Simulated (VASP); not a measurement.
# A VASP study of Ga3Ir (r2SCAN + rVV10): structure first, properties next

What structure does Ga3Ir take at this level, and what are its properties? The steps: full relaxation (r2SCAN + rVV10), second relaxation, single point with fields (r2SCAN + rVV10), bands along the symmetry lines (r2SCAN + rVV10), total and projected DOS (r2SCAN + rVV10), independent-particle dielectric function (r2SCAN + rVV10) and electric field gradients (r2SCAN + rVV10). The start is a computed cell from the Materials Project.

Program: VASP 6.6.1. Level of theory: r2SCAN with rVV10; plane waves and PAW (Ga_d, Ir). Results are calculated unless marked as measured.

Report form: the programs' logs are mostly left out.

### Step 1. Starting point

Before any relaxation, the start is as follows. It takes space group P4_2/mnm (No. 136, tetragonal). The conventional cell has a = 6.521 Å, b = 6.521 Å, c = 6.613 Å, α = 90.00°, β = 90.00°, γ = 90.00°. Nearest to Ga lie 2 Ir at 2.45 Å. Nearest to Ga lie 3 Ir at 2.45 to 2.59 Å and 1 Ga at 2.54 Å. Ir has 8 Ga at 2.45 to 2.59 Å nearest. Farther neighbours are not listed.

As a file:

```xyz
16
Lattice="6.5209 0.0000 0.0000 0.0000 6.5209 0.0000 0.0000 0.0000 6.6129" Properties=species:S:1:pos:R:3 pbc="T T T"
Ga    0.0000    3.2605    3.3064
Ga    3.2605    0.0000    0.0000
Ga    3.2605    0.0000    3.3064
Ga    0.0000    3.2605    0.0000
Ga    2.3621    4.1588    1.7086
Ga    4.1588    2.3621    1.7086
Ga    0.8984    0.8984    5.0150
Ga    5.6226    5.6226    5.0150
Ga    4.1588    2.3621    4.9043
Ga    2.3621    4.1588    4.9043
Ga    5.6226    5.6226    1.5978
Ga    0.8984    0.8984    1.5978
Ir    1.0453    5.4756    3.3064
Ir    5.4756    1.0453    3.3064
Ir    2.2151    2.2151    0.0000
Ir    4.3058    4.3058    0.0000
```

### Step 2. Full relaxation (r2SCAN + rVV10)

Properties are meant for the cell that this level of theory prefers, so cell and atoms are relaxed first (ISIF = 3) until forces and stress are small; EDIFFG sets the threshold. r2SCAN adds the kinetic-energy density, costs more than a GGA and is run with LASPH. LUSE_VDW switches on a nonlocal correlation term for dispersion.

File INCAR:

```
SYSTEM = Ga3Ir
PREC = Accurate
ENCUT = 400
EDIFF = 1E-06
NELM = 100
ISMEAR = 1
SIGMA = 0.2
LREAL = .FALSE.
ALGO = Normal
METAGGA = R2SCAN
LUSE_VDW = .TRUE.
IVDW_NL = 2
BPARAM = 11.95
CPARAM = 0.0093
LASPH = .TRUE.
NBANDS = 119
LORBIT = 11
LWAVE = .FALSE.
LCHARG = .FALSE.
KPAR = 8
IBRION = 2
NSW = 60
ISIF = 3
EDIFFG = -0.01
```

File POSCAR:

```
Ga3Ir
1.0
    6.5209337200      0.0000000000      0.0000000000
    0.0000000000      6.5209337200      0.0000000000
    0.0000000000      0.0000000000      6.6128553000
Ga Ir
12 4
Direct
    0.0000000000      0.5000000000      0.5000000000
    0.5000000000      0.0000000000      0.0000000000
    0.5000000000      0.0000000000      0.5000000000
    0.0000000000      0.5000000000      0.0000000000
    0.3622358900      0.6377641100      0.2583727500
    0.6377641100      0.3622358900      0.2583727500
    0.1377641100      0.1377641100      0.7583727500
    0.8622358900      0.8622358900      0.7583727500
    0.6377641100      0.3622358900      0.7416272500
    0.3622358900      0.6377641100      0.7416272500
    0.8622358900      0.8622358900      0.2416272500
    0.1377641100      0.1377641100      0.2416272500
    0.1603035700      0.8396964300      0.5000000000
    0.8396964300      0.1603035700      0.5000000000
    0.3396964300      0.3396964300      0.0000000000
    0.6603035700      0.6603035700      0.0000000000
```

File KPOINTS:

```
Automatic mesh
0
Gamma
4 4 4
0 0 0
```

PAW data sets: Ga_d and Ir (PBE family, release 64).

Run with:

```bash
mpirun -np 8 vasp_std
```

Wall time 25 min (8 MPI ranks of Intel Xeon Platinum 8488C (Sapphire Rapids), shared host); peak memory 7.5 GiB.

The gap is read on the k-mesh alone, so it is an upper bound where the band edges lie off the mesh. The gap is under twice the smearing width, so the edge states are partly filled and the run can't tell a small gap from a semimetal. The PAW data sets were made with PBE, which is usual practice but a small mismatch for other functionals. Methfessel-Paxton smearing is not meant for a cell with a gap. The run keeps the 16 symmetry operations of its start, so it cannot find a distortion of lower symmetry.

Relaxation path:

| step | energy less that of the first step (eV) | largest force (eV/Å) | pressure (GPa) | volume (Å³) |
| --- | --- | --- | --- | --- |
| 1 | 0.0000 | 0.0249 | -1.34 | 281.20 |
| 2 | 0.0040 | 0.1264 | 1.71 | 275.24 |
| 3 | -0.0121 | 0.0691 | 0.06 | 278.37 |
| 4 | -0.0121 | 0.0675 | 0.01 | 278.47 |
| 5 | -0.0132 | 0.0245 | 0.01 | 278.35 |
| 6 | -0.0135 | 0.0246 | 0.01 | 278.23 |
| 7 | -0.0136 | 0.0157 | 0.00 | 278.23 |
| 8 | -0.0136 | 0.0082 | 0.00 | 278.23 |

```
conventional cell, symmetrised  before  after  change
                         a (Å)   6.521  6.503  -0.3 %
                         b (Å)   6.521  6.503  -0.3 %
                         c (Å)   6.613  6.578  -0.5 %
              volume (Å³/atom)   17.57  17.39  -1.1 %
```

The relaxed structure:

```
Ga Ir
1.0
     6.50342    0.00000    0.00000
     0.00000    6.50342    0.00000
     0.00000    0.00000    6.57846
Ga Ir
12 4
Cartesian
  0.0000 3.2517 3.2892
  3.2517 0.0000 0.0000
  3.2517 0.0000 3.2892
  0.0000 3.2517 0.0000
  2.3531 4.1503 1.7012
  4.1503 2.3531 1.7012
  0.8986 0.8986 4.9904
  5.6049 5.6049 4.9904
  4.1503 2.3531 4.8773
  2.3531 4.1503 4.8773
  5.6049 5.6049 1.5881
  0.8986 0.8986 1.5881
  1.0384 5.4650 3.2892
  5.4650 1.0384 3.2892
  2.2133 2.2133 0.0000
  4.2901 4.2901 0.0000
```

Numbers from this step:

```yaml
electrons: 192
bands: 119
irreducible_k_points: 18
symmetry_operations: 16
free_energy_toten: -347.4287 eV
energy_at_zero_smearing: -347.4318 eV
fermi_energy: 6.709 eV
pressure: -0.004100 GPa
metallic: no
valence_top_at_k: 0, 0, 0
conduction_bottom_at_k: 0, 0, 0
least_direct_gap_at_k: 0, 0, 0
scf_cycles_over_all_ionic_steps: 76
gap_on_the_k_mesh: 0.1860 eV
least_direct_gap_on_the_k_mesh: 0.1860 eV
```

It ends with a largest force of 0.008 eV/Å and a pressure of 0.00 GPa.

### Step 3. Second relaxation

A relaxation keeps the plane waves of the cell it began with, so it is repeated from the new cell, on a basis made for it.

INCAR is that of step 2.

File POSCAR:

```
Ga3Ir
1.0
    6.5034179382      0.0000000000      0.0000000000
    0.0000000000      6.5034179382      0.0000000000
    0.0000000000      0.0000000000      6.5784550640
Ga Ir
12 4
Direct
    0.0000000000      0.5000000000      0.5000000000
    0.5000000000      0.0000000000      0.0000000000
    0.5000000000      0.0000000000      0.5000000000
    0.0000000000      0.5000000000      0.0000000000
    0.3618322329      0.6381677671      0.2585960011
    0.6381677671      0.3618322329      0.2585960011
    0.1381677671      0.1381677671      0.7585960011
    0.8618322329      0.8618322329      0.7585960011
    0.6381677671      0.3618322329      0.7414039989
    0.3618322329      0.6381677671      0.7414039989
    0.8618322329      0.8618322329      0.2414039989
    0.1381677671      0.1381677671      0.2414039989
    0.1596662269      0.8403337731      0.5000000000
    0.8403337731      0.1596662269      0.5000000000
    0.3403337731      0.3403337731      0.0000000000
    0.6596662269      0.6596662269      0.0000000000
```

KPOINTS is that of step 2.

Run with:

```bash
mpirun -np 8 vasp_std
```

The job ended after 21 min (8 MPI ranks; peak memory 6.6 GiB; 2.8 h of CPU time).

Relaxation path:

| step | energy less that of the first step (eV) | largest force (eV/Å) | pressure (GPa) | volume (Å³) |
| --- | --- | --- | --- | --- |
| 1 | 0.0000 | 0.0201 | 0.04 | 278.23 |
| 2 | -0.0001 | 0.0136 | -0.04 | 278.40 |
| 3 | -0.0001 | 0.0165 | -0.08 | 278.42 |
| 4 | -0.0001 | 0.0149 | -0.03 | 278.41 |
| 5 | -0.0001 | 0.0148 | -0.05 | 278.42 |
| 6 | -0.0002 | 0.0113 | -0.03 | 278.37 |
| 7 | -0.0003 | 0.0112 | 0.02 | 278.29 |
| 8 | -0.0004 | 0.0151 | 0.00 | 278.33 |
| 9 | -0.0004 | 0.0239 | -0.03 | 278.36 |
| 10 | -0.0005 | 0.0120 | -0.01 | 278.30 |
| 11 | -0.0005 | 0.0092 | 0.01 | 278.29 |

| conventional cell, symmetrised | before | after | change |
| --- | --- | --- | --- |
| a (Å) | 6.503 | 6.506 | +0.0 % |
| b (Å) | 6.503 | 6.506 | +0.0 % |
| c (Å) | 6.578 | 6.574 | -0.1 % |
| volume (Å³/atom) | 17.39 | 17.39 | +0.0 % |

The relaxed structure:

```xyz
16
Lattice="6.5062 0.0000 0.0000 0.0000 6.5062 0.0000 0.0000 0.0000 6.5742" Properties=species:S:1:pos:R:3 pbc="T T T"
Ga    0.0000    3.2531    3.2871
Ga    3.2531    0.0000    0.0000
Ga    3.2531    0.0000    3.2871
Ga    0.0000    3.2531    0.0000
Ga    2.3573    4.1489    1.7044
Ga    4.1489    2.3573    1.7044
Ga    0.8958    0.8958    4.9915
Ga    5.6103    5.6103    4.9915
Ga    4.1489    2.3573    4.8698
Ga    2.3573    4.1489    4.8698
Ga    5.6103    5.6103    1.5827
Ga    0.8958    0.8958    1.5827
Ir    1.0388    5.4674    3.2871
Ir    5.4674    1.0388    3.2871
Ir    2.2143    2.2143    0.0000
Ir    4.2919    4.2919    0.0000
```

This step gave:

| Property | Result |
| --- | --- |
| free energy (TOTEN) | -347.4213 eV |
| energy at zero smearing | -347.4243 eV |
| Fermi energy | 6.697 eV |
| pressure | 0.01046 GPa |
| SCF cycles over all ionic steps | 74 |
| gap on the k-mesh | 0.1929 eV |
| least direct gap on the k-mesh | 0.1929 eV |

It ends with a largest force of 0.009 eV/Å and a pressure of 0.01 GPa. The volume moved by only 0.02 %, so the volume is settled.

### Step 4. Single point with fields (r2SCAN + rVV10)

The relaxed cell gets a fresh self-consistent run, on a basis set for its own volume, to fix the density and to check the remaining stress.

Changes to INCAR since step 3:

```diff
@@ -18,7 +18,5 @@
 LWAVE = .FALSE.
-LCHARG = .FALSE.
-KPAR = 8
-IBRION = 2
-NSW = 60
-ISIF = 3
-EDIFFG = -0.01
+LCHARG = .TRUE.
+ISIF = 2
+LELF = .TRUE.
+LVHAR = .TRUE.
```

File POSCAR:

```
Ga3Ir
1.0
    6.5061858205      0.0000000000      0.0000000000
    0.0000000000      6.5061858205      0.0000000000
    0.0000000000      0.0000000000      6.5742089397
Ga Ir
12 4
Direct
    0.0000000000      0.5000000000      0.5000000000
    0.5000000000      0.0000000000      0.0000000000
    0.5000000000      0.0000000000      0.5000000000
    0.0000000000      0.5000000000      0.0000000000
    0.3623095308      0.6376904692      0.2592602074
    0.6376904692      0.3623095308      0.2592602074
    0.1376904692      0.1376904692      0.7592602074
    0.8623095308      0.8623095308      0.7592602074
    0.6376904692      0.3623095308      0.7407397926
    0.3623095308      0.6376904692      0.7407397926
    0.8623095308      0.8623095308      0.2407397926
    0.1376904692      0.1376904692      0.2407397926
    0.1596650128      0.8403349872      0.5000000000
    0.8403349872      0.1596650128      0.5000000000
    0.3403349872      0.3403349872      0.0000000000
    0.6596650128      0.6596650128      0.0000000000
```

KPOINTS is that of step 3.

Run with:

```bash
mpirun -np 8 vasp_std
```

It took 2.2 min on 8 MPI ranks; peak memory 2 GiB; 18 min of CPU time.

This step gave:

```yaml
electronic_steps: 17
bands: 120
free_energy_toten: -347.4216 eV
energy_at_zero_smearing: -347.4247 eV
pressure: -0.01445 GPa
```

Valence electrons inside each PAW sphere by angular momentum. Sphere charges, by row:

```csv
atom,s (e),p (e),d (e),tot (e)
Ga1,0.945,0.668,9.998,11.61
Ga2,0.945,0.668,9.998,11.61
Ga3,0.945,0.668,9.998,11.61
Ga4,0.945,0.668,9.998,11.61
Ga5,0.864,0.777,10.01,11.65
Ga6,0.864,0.777,10.01,11.65
Ga7,0.864,0.777,10.01,11.65
Ga8,0.864,0.777,10.01,11.65
Ga9,0.864,0.777,10.01,11.65
Ga10,0.864,0.777,10.01,11.65
Ga11,0.864,0.777,10.01,11.65
Ga12,0.864,0.777,10.01,11.65
Ir13,0.655,0.747,7.233,8.636
Ir14,0.655,0.747,7.233,8.636
Ir15,0.655,0.747,7.233,8.636
Ir16,0.655,0.747,7.233,8.636
```

Electrostatic potential energy in the ab plane at fractional z = 0.000, with atoms of Ga and Ir within 0.2 Å of it. With pseudopotentials it is smooth inside the atoms' cores, unlike the true potential.

Ten even steps from '0' (-51 eV) to '9' (3 eV), each cell a mean:
```
999999741025999999
999999864357999999
999999988778899999
999999999875578999
999999999741137999
899999999620015899
568999999630015875
136999999853247752
015888888886678730
026875457899999841
357741025899999864
788730004899999987
999741015899999999
999864347899999999
999987778899999999
999999876568999999
999999852136999999
999999730015899999
```
Columns run along a (6.5 Å; values clipped at the 3rd and 97th percentile), rows up along b (6.5 Å). Atoms in or near the plane, at fractional coordinates: Ga at (0.50, 0.00), Ga at (0.00, 0.50), Ir at (0.34, 0.34), Ir at (0.66, 0.66).

Valence density in the ab plane at fractional z = 0.000, with atoms of Ga and Ir within 0.2 Å of it. It is the smooth field of the valence electrons, not physical close to the nuclei.

Ten steps, logarithmic in the rise over the least value, from '0' (0 e/Å³) to '9' (14 e/Å³), each cell a mean:
```
000000268974110000
000000136653211110
000000012333222110
000000012234432210
000000012345553211
110000012356654221
431111112356654334
873111112345543357
985222322233332369
974334443222222268
653345554211111136
222355654311000012
112345554211000000
011234543211000000
011223333211000000
011112234531000000
001111257873100000
000001269984100000
```
Columns run along a (6.5 Å), rows up along b (6.5 Å). Atoms in or near the plane, at fractional coordinates: Ga at (0.50, 0.00), Ga at (0.00, 0.50), Ir at (0.34, 0.34), Ir at (0.66, 0.66).

ELF in the ab plane at fractional z = 0.000, with atoms of Ga and Ir within 0.2 Å of it. It is the smooth field of the valence electrons, not physical close to the nuclei.

Values, 10 rows by 16 columns, each cell a mean:
```
0.38 0.31 0.19 0.11 0.14 0.22 0.25 0.17 0.17 0.29 0.36 0.36 0.30 0.29 0.32 0.37
0.21 0.14 0.08 0.06 0.09 0.22 0.35 0.42 0.44 0.44 0.41 0.37 0.36 0.35 0.33 0.27
0.19 0.13 0.10 0.09 0.11 0.18 0.30 0.35 0.33 0.18 0.09 0.11 0.27 0.36 0.37 0.30
0.24 0.25 0.29 0.31 0.24 0.23 0.27 0.30 0.30 0.09 0.01 0.02 0.20 0.42 0.43 0.32
0.13 0.19 0.39 0.45 0.34 0.31 0.31 0.32 0.33 0.29 0.23 0.23 0.35 0.46 0.37 0.12
0.14 0.30 0.46 0.40 0.21 0.13 0.17 0.29 0.32 0.30 0.29 0.30 0.39 0.42 0.31 0.14
0.28 0.39 0.42 0.32 0.06 0.00 0.02 0.20 0.31 0.29 0.23 0.19 0.20 0.24 0.22 0.23
0.22 0.32 0.36 0.35 0.26 0.19 0.23 0.34 0.39 0.39 0.26 0.13 0.07 0.07 0.08 0.13
0.28 0.31 0.33 0.35 0.37 0.42 0.44 0.43 0.38 0.35 0.28 0.15 0.07 0.08 0.15 0.23
0.42 0.36 0.28 0.24 0.28 0.32 0.28 0.14 0.14 0.16 0.25 0.20 0.14 0.17 0.29 0.40
```
Columns run along a (6.5 Å), rows up along b (6.5 Å). Atoms in or near the plane, at fractional coordinates: Ga at (0.50, 0.00), Ga at (0.00, 0.50), Ir at (0.34, 0.34), Ir at (0.66, 0.66).

In this run the pressure is -0.01 GPa, small enough to go on.

### Step 5. Bands along the symmetry lines (r2SCAN + rVV10)

The mesh alone shows little of the dispersion and can miss band extrema, so KPOINTS_OPT adds a path through the symmetry points after the self-consistent cycle.

Changes to INCAR since step 4:

```diff
@@ -15,8 +15,6 @@
 LASPH = .TRUE.
-NBANDS = 119
+NBANDS = 139
 LORBIT = 11
 LWAVE = .FALSE.
-LCHARG = .TRUE.
-ISIF = 2
-LELF = .TRUE.
-LVHAR = .TRUE.
+LCHARG = .FALSE.
+KPAR = 8
```

POSCAR is that of step 4.

KPOINTS is that of step 4.

File KPOINTS_OPT:

```
Line mode
12
Line-mode
Reciprocal
  0.00000000   0.00000000   0.00000000 GAMMA
  0.00000000   0.50000000   0.00000000 X

  0.00000000   0.50000000   0.00000000 X
  0.50000000   0.50000000   0.00000000 M

  0.50000000   0.50000000   0.00000000 M
  0.00000000   0.00000000   0.00000000 GAMMA

  0.00000000   0.00000000   0.00000000 GAMMA
  0.00000000   0.00000000   0.50000000 Z

  0.00000000   0.00000000   0.50000000 Z
  0.00000000   0.50000000   0.50000000 R

  0.00000000   0.50000000   0.50000000 R
  0.50000000   0.50000000   0.50000000 A

  0.50000000   0.50000000   0.50000000 A
  0.00000000   0.00000000   0.50000000 Z

  0.00000000   0.50000000   0.00000000 X
  0.00000000   0.50000000   0.50000000 R

  0.50000000   0.50000000   0.00000000 M
  0.50000000   0.50000000   0.50000000 A
```

Run with:

```bash
mpirun -np 8 vasp_std
```

Elapsed: 13 min, on 8 MPI ranks; peak memory 7 GiB.

Spin-orbit coupling is off here; with elements this heavy it splits and shifts levels by tenths of an eV or more.

This step gave:

```yaml
electronic_steps: 18
bands: 139
pressure: -0.01446 GPa
least_gap_on_mesh_and_path: 0.1929 eV
least_direct_gap_on_mesh_and_path: 0.1929 eV
```

The electronic bands at the labelled points (eV, zero at the valence-band top; v1 is the highest filled band, c1 the lowest empty one):

```csv
point,v4,v3,v2,v1,c1,c2,c3,c4
Γ,-1.82,-1.79,-0.73,0.00,0.19,0.19,0.31,0.52
0.45 of the way,-1.78,-1.46,-0.52,-0.19,0.53,0.58,0.68,0.79
X,-1.72,-1.72,-0.36,-0.36,0.88,0.88,1.14,1.14
0.45 of the way,-1.63,-1.63,-0.44,-0.44,1.21,1.21,1.49,1.49
M,-1.06,-1.06,-0.58,-0.58,1.37,1.37,1.63,1.63
0.55 of the way,-1.70,-1.58,-0.53,-0.34,0.73,0.76,1.04,1.44
Γ,-1.82,-1.79,-0.73,0.00,0.19,0.19,0.31,0.52
0.45 of the way,-1.89,-1.89,-0.48,-0.35,0.66,0.66,0.70,0.86
Z,-1.97,-1.97,-0.60,-0.60,0.96,0.96,1.07,1.07
0.45 of the way,-1.83,-1.83,-0.28,-0.28,0.98,0.98,1.37,1.37
R,-1.40,-1.40,-0.03,-0.03,0.84,0.84,1.41,1.41
0.45 of the way,-1.19,-1.19,-0.03,-0.03,0.74,0.74,1.32,1.32
A,-0.93,-0.93,-0.06,-0.06,0.94,0.94,0.96,0.96
0.55 of the way,-1.70,-1.40,-0.27,-0.14,0.75,0.99,1.04,1.24
Z,-1.97,-1.97,-0.60,-0.60,0.96,0.96,1.07,1.07
jump to X,-1.72,-1.72,-0.36,-0.36,0.88,0.88,1.14,1.14
0.45 of the way,-1.49,-1.49,-0.32,-0.32,1.17,1.17,1.44,1.44
R,-1.40,-1.40,-0.03,-0.03,0.84,0.84,1.41,1.41
jump to M,-1.06,-1.06,-0.58,-0.58,1.37,1.37,1.63,1.63
0.45 of the way,-1.07,-1.07,-0.43,-0.43,1.17,1.17,1.75,1.75
A,-0.93,-0.93,-0.06,-0.06,0.94,0.94,0.96,0.96
```

Of the projections kept (Ga, Ir), the largest for each band there; the rest of the weight can lie on other orbitals:

```csv
point,v4,v3,v2,v1,c1,c2,c3,c4
Γ,Ir 0.56,Ir 0.54,Ir 0.60,Ir 0.62,Ir 0.66,Ir 0.66,Ir 0.72,Ga 0.77
X,Ir 0.57,Ir 0.57,Ir 0.73,Ir 0.73,Ir 0.60,Ir 0.60,Ir 0.54,Ir 0.54
M,Ir 0.51,Ir 0.51,Ga 0.58,Ga 0.58,Ir 0.56,Ir 0.56,Ga 0.75,Ga 0.75
Γ,Ir 0.56,Ir 0.54,Ir 0.60,Ir 0.62,Ir 0.66,Ir 0.66,Ir 0.72,Ga 0.77
Z,Ir 0.51,Ir 0.51,Ga 0.63,Ga 0.63,Ir 0.70,Ir 0.70,Ir 0.59,Ir 0.59
R,Ga 0.58,Ga 0.58,Ir 0.56,Ir 0.56,Ir 0.52,Ir 0.52,Ga 0.53,Ga 0.53
```

The path finds the gap of the mesh within 0.02 eV, so the mesh comes close to both band edges.

### Step 6. Total and projected DOS (r2SCAN + rVV10)

A density of states needs more k-points than a total energy; ISMEAR = -5 takes tetrahedra, and LORBIT projects the states on the PAW spheres. The mesh is finer than in the run before.

Changes to INCAR since step 5:

```diff
@@ -5,3 +5,3 @@
 NELM = 100
-ISMEAR = 1
+ISMEAR = -5
 SIGMA = 0.2
@@ -20 +20,2 @@
 KPAR = 8
+NEDOS = 2001
```

POSCAR is that of step 5.

File KPOINTS:

```
Automatic mesh
0
Gamma
6 6 6
0 0 0
```

Run with:

```bash
mpirun -np 8 vasp_std
```

Wall time 6.6 min (8 MPI ranks); peak memory 9.2 GiB.

Numbers from this step:

| Quantity | Value |
| --- | --- |
| irreducible k points | 40 |
| free energy (TOTEN) | -347.4331 eV |
| Fermi energy | 6.608 eV |
| pressure | 5.23e-4 GPa |
| gap on the k-mesh | 0.1925 eV |
| least direct gap on the k-mesh | 0.1925 eV |

The density of states has structure finer than the step of the table below, so its rows give means over 0.5 eV, whole bins alone (the curve runs from -12.0 to 1.61 eV). Peaks (eV: height): total -4.74: 18.4, -3.66: 28.9, -3.39: 19.7, -3.25: 19.5; Ir d -4.40: 9.95, -3.66: 19.7, -3.39: 12.7, -3.25: 13.1; Ga p -4.74: 2.93, -4.40: 2.57, -3.66: 2.96, 0.94: 2.80; Ga s -7.98: 3.73, -7.17: 3.02, -6.63: 2.46, -6.29: 3.12; Ir p -3.39: 0.737, -2.78: 0.722, -1.83: 0.968, -1.49: 0.972.

States under -12.0 eV and over 1.6 eV are left out. The density of states by energy, zero at the valence-band top; means over each step; values in states/eV/cell:

| energy (eV) | total | Ir d | Ga p | Ga s | Ir p | Ir s |
| --- | --- | --- | --- | --- | --- | --- |
| -11.5 | 1.13 | 0.00188 | 0.0195 | 0.468 | 0.00826 | 0.206 |
| -11.0 | 1.77 | 0.00737 | 0.0548 | 0.708 | 0.0214 | 0.325 |
| -10.5 | 2.83 | 0.0240 | 0.131 | 1.08 | 0.0418 | 0.553 |
| -10.0 | 1.74 | 0.0203 | 0.102 | 0.637 | 0.0307 | 0.356 |
| -9.5 | 2.91 | 0.0814 | 0.164 | 1.14 | 0.0941 | 0.374 |
| -9.0 | 3.08 | 0.121 | 0.195 | 1.20 | 0.116 | 0.358 |
| -8.5 | 2.63 | 0.163 | 0.173 | 1.06 | 0.138 | 0.187 |
| -8.0 | 6.36 | 0.768 | 0.397 | 2.61 | 0.348 | 0.183 |
| -7.5 | 4.81 | 0.741 | 0.336 | 1.83 | 0.232 | 0.173 |
| -7.0 | 5.53 | 1.07 | 0.410 | 1.99 | 0.250 | 0.180 |
| -6.5 | 7.64 | 2.26 | 0.573 | 2.36 | 0.239 | 0.137 |
| -6.0 | 7.36 | 2.78 | 0.518 | 2.05 | 0.155 | 0.131 |
| -5.5 | 6.70 | 2.90 | 0.980 | 0.698 | 0.135 | 0.437 |
| -5.0 | 7.32 | 3.69 | 1.17 | 0.360 | 0.148 | 0.408 |
| -4.5 | 12.0 | 6.86 | 1.82 | 0.450 | 0.278 | 0.266 |
| -4.0 | 13.6 | 8.57 | 1.60 | 0.418 | 0.308 | 0.184 |
| -3.5 | 18.8 | 12.5 | 1.92 | 0.376 | 0.527 | 0.217 |
| -3.0 | 7.40 | 4.16 | 0.995 | 0.231 | 0.491 | 0.0989 |
| -2.5 | 5.90 | 2.56 | 1.05 | 0.352 | 0.585 | 0.0658 |
| -2.0 | 8.17 | 3.35 | 1.44 | 0.418 | 0.663 | 0.0491 |
| -1.5 | 7.25 | 1.84 | 1.71 | 0.357 | 0.778 | 0.0289 |
| -1.0 | 0.720 | 0.129 | 0.188 | 0.0521 | 0.0926 | 0.00170 |
| -0.5 | 5.52 | 1.95 | 1.20 | 0.166 | 0.0660 | 0.0446 |
| 0.0 | 2.48 | 0.739 | 0.558 | 0.107 | 0.0465 | 0.0244 |
| 0.5 | 1.71 | 0.610 | 0.366 | 0.0970 | 0.0158 | 0.00684 |
| 1.0 | 9.04 | 2.72 | 1.93 | 1.02 | 0.136 | 0.128 |

The gap on this mesh is 0.19 eV. In the top eV of the valence band the largest shares in the PAW spheres are Ir d 34 % and Ga p 22 %; in the lowest eV of the conduction band, Ir d 31 %, Ga p 21 % and Ga s 10 %. The rest lies in smaller channels or between the spheres.

(Part 1 of 2 ends here.)

[Lines on the potential files, build, host, timing and source positions are cut from VASP's logs without a mark.]

[Logs are printed without paths, hosts, clocks, repeated set-up lines and the standing remarks that a program may print on its own settings, such as how far it seeks lower states.]

[Hosts, paths, dates, database ids (printed as entryN), source tags and the programs' standing remarks are cut or masked in the printed files.]

[A measured line is paired with the nearest computed mode of its activity, which favours agreement.]

[In band tables of VASP the shares of atoms and orbitals are scaled to a sum of 1 inside the atoms' spheres.]
